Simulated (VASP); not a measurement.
Consider the following.

```
CELL_PARAMETERS angstrom
      0.00000     2.71147     2.71147
      2.71147     0.00000     2.71147
      2.71147     2.71147     0.00000
ATOMIC_POSITIONS crystal
  Yb 0.00000 0.00000 0.00000
```

Computed with PBE GGA, VASP's PBE PAW potentials (set 64) (plane waves; VASP 6.6.1). Numerical set-up: 480 eV cut-off, 8×8×8 Γ-centred mesh, Gaussian smearing of 0.050 eV, potentials Yb_2.

The 4f electrons are frozen in the core of the lanthanide potential, as a filled, non-magnetic shell (divalent Yb), so the 4f levels and any part they take in the bonding are missing.

Stress in GPa, positive for a compressed cell; the cube axes lie along x, y and z, and the ions stay on their sites.

```csv
strain,σxx,σyy,σzz
none,0.02,0.02,0.02
"εxx = -0.5 %, εzz = -0.5 %",0.19,0.13,0.19
εxx = -1.0 %,0.24,0.13,0.13
"εxx = +2.0 %, εyy = +2.0 %, εzz = +2.0 %",-0.81,-0.81,-0.81
"εyy = -1.5 %, εzz = -1.5 %",0.36,0.54,0.54
"εxx = +1.5 %, εyy = +1.5 %, εzz = +1.5 %",-0.61,-0.61,-0.61
```

Task: Fit C11 and C12 to these rows, and predict the stress for εyy = +2.0 %.

Result: Least squares on Δσ_i = −C11 ε_i − C12 (ε_j + ε_k) over all components shown gives C11 = 22 GPa and C12 = 10 GPa, and so σxx, σyy, σzz = -0.18, -0.42, -0.18 GPa. The run gave -0.19, -0.44, -0.19 GPa; the difference holds the non-linear terms and numerical noise.

Left out are shears, moved atoms, failed runs and, from the fit, strains over 2.5 %.

The crystal is elemental Yb, a metal, in the fcc structure.
